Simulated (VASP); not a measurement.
Elastic constants (GPa) of a crystal from PBEsol GGA, VASP's PBE PAW potentials (set 64) in VASP 6.6.1:

|  | xx | yy | zz | yz | xz | xy |
|---|---|---|---|---|---|---|
| xx | 712.9 | 183.7 | 183.7 | 0.0 | 0.0 | 0.0 |
| yy | 183.7 | 712.9 | 183.7 | 0.0 | 0.0 | 0.0 |
| zz | 183.7 | 183.7 | 712.9 | 0.0 | 0.0 | 0.0 |
| yz | 0.0 | 0.0 | 0.0 | 11.9 | 0.0 | 0.0 |
| xz | 0.0 | 0.0 | 0.0 | 0.0 | 11.9 | 0.0 |
| xy | 0.0 | 0.0 | 0.0 | 0.0 | 0.0 | 11.9 |

Finite-difference elastic constants of metals are sensitive to mesh and smearing; shear constants can be off by tens of GPa.

Question: Work out the Voigt, Reuss and Hill moduli, Young's modulus and Poisson's ratio.

Answer: All eigenvalues are positive (smallest 11.9 GPa), so the crystal is stable. K_V = (C11+C22+C33+2(C12+C13+C23))/9 = (2138.7 + 2×551.1)/9 = 360.1 GPa; G_V = (2138.7 − 551.1 + 3×35.7)/15 = 113.0 GPa. From the compliances, K_R = 360.1 GPa and G_R = 19.3 GPa. Hill: K = 360.1 GPa, G = 66.1 GPa, E = 9KG/(3K+G) = 186.9 GPa, ν = (3K−2G)/(2(3K+G)) = 0.413. K/G = 5.45, above Pugh's 1.75; universal anisotropy A^U = 24.34.

Question: With a density of 9.22 g/cm³, what are the mean sound speeds?

Answer: v_l = √((K+4G/3)/ρ) = 6.97 km/s and v_t = √(G/ρ) = 2.68 km/s. The crystal is MoN (relaxed from the rocksalt structure, space group Fm-3m), cubic.

The structure was generated: MoN was put into the rocksalt type (Fm-3m), which need not be its known phase. It was relaxed first, which changed the volume by +12 %. The electron count is odd and the run is not spin-polarised, which forces a metal. VASP warned that the highest band is occupied, so more bands are needed.
